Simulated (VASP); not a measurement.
OSZICAR of a VASP run on Sr (fcc):

File OSZICAR:
```
       N       E                     dE             d eps       ncg     rms          rms(c)
DAV:   1     0.414541309343E+02    0.41454E+02   -0.52262E+03   522   0.972E+02
DAV:   2    -0.229513750537E+00   -0.41684E+02   -0.41159E+02   582   0.181E+02
DAV:   3    -0.183605610861E+01   -0.16065E+01   -0.16015E+01   793   0.297E+01
DAV:   4    -0.191111225656E+01   -0.75056E-01   -0.75019E-01   656   0.511E+00
DAV:   5    -0.191284249166E+01   -0.17302E-02   -0.17298E-02   868   0.642E-01    0.120E+01
DAV:   6    -0.190780683300E+01    0.50357E-02   -0.56325E-03   630   0.107E+00    0.681E+00
DAV:   7    -0.190446617074E+01    0.33407E-02   -0.10091E-02   689   0.136E+00    0.251E-01
DAV:   8    -0.190445252180E+01    0.13649E-04   -0.13892E-03   786   0.238E-01    0.901E-02
DAV:   9    -0.190446727718E+01   -0.14755E-04   -0.24911E-05   756   0.468E-02    0.307E-02
DAV:  10    -0.190447036187E+01   -0.30847E-05   -0.76764E-06   743   0.321E-02    0.126E-02
DAV:  11    -0.190447072299E+01   -0.36112E-06   -0.33826E-07   344   0.725E-03
   1 F= -.19044707E+01 E0= -.19043992E+01  d E =-.190447E+01
```

Which electronic solver shows in the log?

It is blocked Davidson (ALGO = Normal, or the opening steps of other solvers). The INCAR had ALGO = Normal.

Can the final energy be trusted as converged?

The calculation finished and met its thresholds. It stopped with EDIFF = 1E-6, NELM = 100, NSW = 40 and EDIFFG = -0.02 after 1 ionic step (LDA (Ceperley-Alder, Perdew-Zunger), plane waves, VASP's LDA PAW potentials (set 64)).

The compound is Sr in the fcc structure. It was relaxed first, which changed the volume by -14 %.
